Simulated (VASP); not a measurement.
# Ba2NaSe2Cl (R-3m) in VASP: single point with PBE

Aim: the single point of Ba2NaSe2Cl with PBE.

Program: VASP 6.6.1. These are calculated values, not measurements. Logs are shortened: lines on timing, memory, paths and dates and some standing lists are left out, and cuts for length are marked.

### Step 1. The cell of the first run

The structure is trigonal, space group R-3m (No. 166). Conventional cell: a = 4.930 Å, b = 4.930 Å, c = 36.010 Å, α = 90.00°, β = 90.00°, γ = 120.00°. Ba (site symmetry 3m) has 3 Se at 3.12 Å and 3 Cl at 3.49 Å within 4.1 Å. Within 3.6 Å of Na (site symmetry -3m) lie 2 Se at 2.71 Å. Cl (site symmetry -3m) has 6 Ba at 3.49 Å and 6 Se at 4.35 Å within 4.6 Å. Se (site symmetry 3m) has 1 Na at 2.71 Å and 3 Ba at 3.12 Å within 3.6 Å.

### Step 2. Single point, PBE

File INCAR:

```
PREC = Accurate
ENCUT = 520
EDIFF = 1E-6
ISMEAR = 0
SIGMA = 0.01
LREAL = False
LASPH = True
NELM = 100
ALGO = Normal
ISIF = 2
LWAVE = False
LCHARG = True
GGA = PE
LELF = True
LVHAR = True
NBANDS = 32
```

File KPOINTS:

```
Automatic mesh
0
Gamma
  6 6 6
```

File POSCAR:

```
Ba2NaSe2Cl
1.0
    2.4651721071      1.4232677796     12.0033658940
   -2.4651721071      1.4232677796     12.0033658940
    0.0000000000     -2.8465355593     12.0033658940
Ba Na Cl Se
2 1 1 2
Direct
    0.2772695868      0.2772695868      0.2772695868
    0.7227304132      0.7227304132      0.7227304132
    0.5000000000      0.5000000000      0.5000000000
    0.0000000000      0.0000000000      0.0000000000
    0.4247346884      0.4247346884      0.4247346884
    0.5752653116      0.5752653116      0.5752653116
```

Potentials or basis: VASP PAW PBE potentials, release 64 (Ba_sv, Na_pv, Cl, Se).

Command:

```
$ cat potpaw_PBE.64/Ba_sv/POTCAR potpaw_PBE.64/Na_pv/POTCAR potpaw_PBE.64/Cl/POTCAR potpaw_PBE.64/Se/POTCAR > POTCAR
$ mpirun -np 1 vasp_std > vasp.out
```

OUTCAR:

```text
PREC = Accurate
   ENCUT = 520
   EDIFF = 1E-6
   ISMEAR = 0
   LREAL = False
   LASPH = True
   NELM = 100
   ISIF = 2
   GGA = PE

 ion  position               nearest neighbor table
   1  0.277  0.277  0.277-   6 3.12   6 3.12   6 3.12   4 3.49   4 3.49   4 3.49
   2  0.723  0.723  0.723-   5 3.12   5 3.12   5 3.12   4 3.49   4 3.49   4 3.49
   3  0.500  0.500  0.500-   5 2.71   6 2.71
   4  0.000  0.000  0.000-   2 3.49   2 3.49   1 3.49   1 3.49   2 3.49   1 3.49
   5  0.425  0.425  0.425-   3 2.71   2 3.12   2 3.12   2 3.12
   6  0.575  0.575  0.575-   3 2.71   1 3.12   1 3.12   1 3.12

  LATTYP: Found a trigonal (rhomboedric) cell.
 ALAT       =    12.3362699985
 COS(alpha) =     0.9201349526

  Lattice vectors:

 A1 = (   2.4651721071,   1.4232677796,  12.0033658940)
 A2 = (  -2.4651721071,   1.4232677796,  12.0033658940)
 A3 = (   0.0000000000,  -2.8465355593,  12.0033658940)

Analysis of symmetry for initial positions (statically):
=====================================================================
 Subroutine PRICEL returns:
 Original cell was already a primitive cell.

 Routine SETGRP: Setting up the symmetry group for a
 trigonal (rhombohedral) supercell.

 Subroutine GETGRP returns: Found 12 space group operations
 (whereof 12 operations were pure point group operations)
 out of a pool of 12 trial point group operations.

The static configuration has the point symmetry D_3d.

Analysis of symmetry for dynamics (positions and initial velocities):
=====================================================================
 Subroutine PRICEL returns:
 Original cell was already a primitive cell.

 Routine SETGRP: Setting up the symmetry group for a
 trigonal (rhombohedral) supercell.

 Subroutine GETGRP returns: Found 12 space group operations
 (whereof 12 operations were pure point group operations)
 out of a pool of 12 trial point group operations.

The dynamic configuration has the point symmetry D_3d.

 Subroutine INISYM returns: Found 12 space group operations
 (whereof 12 operations are pure point group operations),
 and found     1 'primitive' translations

----------------------------------------------------------------------------------------

                                     Primitive cell

  volume of cell :     252.6901

  direct lattice vectors                    reciprocal lattice vectors
     2.465172107  1.423267780 12.003365894     0.202825595  0.117101412  0.027769989
    -2.465172107  1.423267780 12.003365894    -0.202825595  0.117101412  0.027769989
     0.000000000 -2.846535559 12.003365894     0.000000000 -0.234202824  0.027769989

  length of vectors
    12.336269998 12.336269998 12.336269998     0.235843455  0.235843455  0.235843455

  position of ions in fractional coordinates (direct lattice)
     0.277269587  0.277269587  0.277269587
     0.722730413  0.722730413  0.722730413
     0.500000000  0.500000000  0.500000000
     0.000000000  0.000000000  0.000000000
     0.424734688  0.424734688  0.424734688
     0.575265312  0.575265312  0.575265312

  ion indices of the primitive-cell ions
   primitive index   ion index
                 1           1
                 2           2
                 3           3
                 4           4
                 5           5
                 6           6

----------------------------------------------------------------------------------------

 KPOINTS: Automatic mesh

Automatic generation of k-mesh.
 Grid dimensions read from file:
 generate k-points for:    6    6    6

 Generating k-lattice:

  Cartesian coordinates                     Fractional coordinates (reciprocal lattice)
     0.033804266  0.019516902  0.004628331     0.166666667 -0.000000000  0.000000000
    -0.033804266  0.019516902  0.004628331    -0.000000000  0.166666667  0.000000000
     0.000000000 -0.039033804  0.004628331     0.000000000  0.000000000  0.166666667

  Length of vectors
     0.039307242  0.039307242  0.039307242

  Shift w.r.t. Gamma in fractional coordinates (k-lattice)
     0.000000000  0.000000000  0.000000000

 Subroutine IBZKPT returns following result:
 ===========================================

 Found     32 irreducible k-points:

 Following reciprocal coordinates:
            Coordinates               Weight
  0.000000  0.000000  0.000000      1.000000
  0.166667 -0.000000  0.000000      6.000000
  0.333333 -0.000000  0.000000      6.000000
  0.500000  0.000000  0.000000      3.000000
  0.166667  0.166667  0.000000      6.000000
  0.333333  0.166667  0.000000     12.000000
[... 16 lines left out ...]
  0.500000  0.500000  0.166667      6.000000
 -0.333333  0.500000  0.166667     12.000000
 [... further k-points ...]
   k-points           NKPTS =     32   k-points in BZ     NKDIM =     32   number of bands    NBANDS=     32
   number of dos      NEDOS =    301   number of ions     NIONS =      6
   total plane-waves  NPLWV = 884736
   dimension x,y,z NGX =    96 NGY =   96 NGZ =   96
   dimension x,y,z NGXF=   192 NGYF=  192 NGZF=  192
   ions per type =               2   1   1   2
   NGX,Y,Z   is equivalent  to a cutoff of  12.94, 12.94, 12.94 a.u.
   NGXF,Y,Z  is equivalent  to a cutoff of  25.87, 25.87, 25.87 a.u.
 SYSTEM =  unknown system
   PREC   = accura    normal or accurate (medium, high low for compatibility)
   ISTART =      0    job   : 0-new  1-cont  2-samecut
   ICHARG =      2    charge: 1-file 2-atom 10-const
   ISPIN  =      1    spin polarized calculation?
   LNONCOLLINEAR =      F non collinear calculations
   LSORBIT =      F    spin-orbit coupling
   LASPH  =      T    aspherical Exc in radial PAW
   ENCUT  =  520.0 eV  38.22 Ry    6.18 a.u.  22.94 22.94 22.94*2*pi/ulx,y,z
   NELM   =    100;   NELMIN=  2; NELMDL= -5     # of ELM steps
   EDIFF  = 0.1E-05   stopping-criterion for ELM
   LREAL  =      F    real-space projection
   EDIFFG = 0.1E-04   stopping-criterion for IOM
   NSW    =      0    number of steps for IOM
   IBRION =     -1    ionic relax: 0-MD 1-quasi-New 2-CG
   NFREE  =      0    steps in history (QN), initial steepest desc. (CG)
   ISIF   =      2    stress and relaxation
   ISYM   =      2    0-nonsym 1-usesym 2-fastsym
   POTIM  = 0.5000    time-step for ionic-motion
   TEBEG  =    0.0;   TEEND  =   0.0 temperature during run
   PSTRESS=    0.0 pullay stress
   NELECT =      46.0000    total number of electrons
   NUPDOWN=      -1.0000    fix difference up-down
   EMIN   =  10.00;   EMAX   =-10.00  energy-range for DOS
   EFERMI =   0.00;   METHOD = LEGACY
   ISMEAR =     0;   SIGMA  =   0.01  broadening in eV -4-tet -1-fermi 0-gaus
   EFERMI_NEDOS =   21; number of points for ismear=-14 and -15
   IALGO  =     38    algorithm
   IMIX   =      4    mixing-type and parameters
     AMIX     =   0.40;   BMIX     =  1.00
     AMIX_MAG =   1.60;   BMIX_MAG =  1.00
  volume/ion in A,a.u.               =      42.12       284.21
  Fermi-wavevector in a.u.,A,eV,Ry     =   0.927822  1.753330 11.712628  0.860854
  Thomas-Fermi vector in A             =   2.053933
   LORBIT       =      0    0 simple, 1 ext, 2 COOP (PROOUT), +10 PAW based schemes
   GGA     = PE    functional components
   LHFCALC =     F    Hartree Fock is set to
   AEXX    =    0.0000 exact exchange contribution
   IVDW    =     0    specifies the selected vdW correction
   LEPSILON=     F    determine dielectric tensor
   LRPA    =     F    only Hartree local field effects (RPA)
 non-spin polarized calculation
 Gauss-broadening in eV      SIGMA  =   0.01
  energy-cutoff  :      520.00
  volume of cell :      252.69
 maximum number of plane-waves:      6836
 NGX is ok and might be reduce to    96
   NGX = 45   NGY = 45   NGZ = 45

 number of electron      45.9999995 magnetization

 Free energy of the ion-electron system (eV)
  ---------------------------------------------------
  ext. energy  EPLUGINS =         0.00000000
  ---------------------------------------------------
  free energy    TOTEN  =       -24.32327803 eV

  energy without entropy =      -24.32327803  energy(sigma->0) =      -24.32327803

 E-fermi :  -0.2403     XC(G=0):  -6.9901

 val. band max:       -0.3007839803   @ k =   0.5000   0.0000   0.0000
 cond. band min:       2.0898760127   @ k =   0.0000   0.0000   0.0000
 fundamental gap:      2.3906599930
 Fermi energy:        -0.2403078022

 k-point     1 :       0.0000    0.0000    0.0000
  band No.  band energies     occupation
      1     -26.8272      2.00000
      2     -26.8206      2.00000
      3     -23.3784      2.00000
      4     -23.3784      2.00000
      5     -23.2600      2.00000
      6     -14.8947      2.00000
[... 24 lines left out ...]
     31       5.0220      0.00000
     32       5.1125      0.00000

 k-point     2 :       0.1667   -0.0000    0.0000
  band No.  band energies     occupation
      1     -26.8240      2.00000
      2     -26.8183      2.00000
      3     -23.3786      2.00000
      4     -23.3784      2.00000
      5     -23.2599      2.00000
      6     -14.8913      2.00000
[... 24 lines left out ...]
     31       4.9151      0.00000
     32       5.0785      0.00000

 k-point     3 :       0.3333   -0.0000    0.0000
  band No.  band energies     occupation
      1     -26.8174      2.00000
      2     -26.8138      2.00000
      3     -23.3790      2.00000
      4     -23.3786      2.00000
      5     -23.2599      2.00000
      6     -14.8861      2.00000
[... 24 lines left out ...]
     31       5.0627      0.00000
     32       5.6519      0.00000

 k-point     4 :       0.5000    0.0000    0.0000
  band No.  band energies     occupation
      1     -26.8138      2.00000
      2     -26.8119      2.00000
      3     -23.3792      2.00000
      4     -23.3786      2.00000
      5     -23.2599      2.00000
      6     -14.8843      2.00000
[... 654 lines left out ...]
     31       5.2123      0.00000
     32       5.5121      0.00000

 k-point    23 :       0.5000    0.5000    0.1667
  band No.  band energies     occupation
      1     -26.8175      2.00000
      2     -26.8138      2.00000
      3     -23.3790      2.00000
      4     -23.3786      2.00000
      5     -23.2599      2.00000
      6     -14.8861      2.00000
[... 24 lines left out ...]
     31       5.0927      0.00000
     32       5.8102      0.00000

 k-point    24 :      -0.3333    0.5000    0.1667
  band No.  band energies     occupation
      1     -26.8139      2.00000
      2     -26.8119      2.00000
      3     -23.3791      2.00000
      4     -23.3787      2.00000
      5     -23.2599      2.00000
      6     -14.8827      2.00000
[... 24 lines left out ...]
     31       5.2306      0.00000
     32       5.5805      0.00000

 [... further k-points ...]

------------------------ aborting loop because EDIFF is reached ----------------------------------------

  FORCE on cell =-STRESS in cart. coord.  units (eV):
  Direction    XX          YY          ZZ          XY          YZ          ZX
  --------------------------------------------------------------------------------------
  -------------------------------------------------------------------------------------
  Total        0.5904894      0.5904894      0.4071780      0.0000000     -0.0000000      0.0000000
  in kB        3.7439886      3.7439886      2.5817055      0.0000000     -0.0000000      0.0000000
  external PRESSURE =       3.3565609 kB  Pullay stress =       0.0000000 kB

 VOLUME and BASIS-vectors are now :
 -----------------------------------------------------------------------------
  energy-cutoff  :      520.00
  volume of cell :      252.69
      direct lattice vectors                 reciprocal lattice vectors
     2.465172107  1.423267780 12.003365894     0.202825595  0.117101412  0.027769989
    -2.465172107  1.423267780 12.003365894    -0.202825595  0.117101412  0.027769989
     0.000000000 -2.846535559 12.003365894     0.000000000 -0.234202824  0.027769989

 POSITION                                       TOTAL-FORCE (eV/Angst)
 -----------------------------------------------------------------------------------
      0.00000     -0.00000      9.98450        -0.000000     -0.000000      0.049315
      0.00000     -0.00000     26.02559        -0.000000      0.000000     -0.049315
      0.00000     -0.00000     18.00505         0.000000      0.000000      0.000000
      0.00000      0.00000      0.00000        -0.000000      0.000000      0.000000
      0.00000     -0.00000     15.29474        -0.000000     -0.000000      0.081990
      0.00000     -0.00000     20.71536        -0.000000      0.000000     -0.081990
 -----------------------------------------------------------------------------------
    total drift:                                0.000000      0.000000     -0.000000

  FREE ENERGIE OF THE ION-ELECTRON SYSTEM (eV)
  ---------------------------------------------------
  free  energy   TOTEN  =       -24.3232780307 eV

  energy  without entropy=      -24.3232780307  energy(sigma->0) =      -24.32327803
```

Wall time 32 min (1 thread of Intel Xeon Platinum 8488C (Sapphire Rapids), shared host); peak memory 1.7 GiB.

Results:

| Item | Value |
| --- | --- |
| Free energy | -24.3233 eV |
| Pressure | 0.3 GPa |
| Largest force | 0.082 eV/Å |
| Band gap on the k mesh | 2.39 eV, indirect (least direct gap 2.54 eV) |

Forces in eV/Å, atoms in the order of the input:
```
Ba   0.000  0.000  0.049
Ba   0.000  0.000 -0.049
Na   0.000  0.000  0.000
Cl   0.000  0.000  0.000
Se   0.000  0.000  0.082
Se   0.000  0.000 -0.082
```

Caveat: spin-orbit coupling is left out, which moves the levels of the heavy elements. A k mesh can miss the band edges.
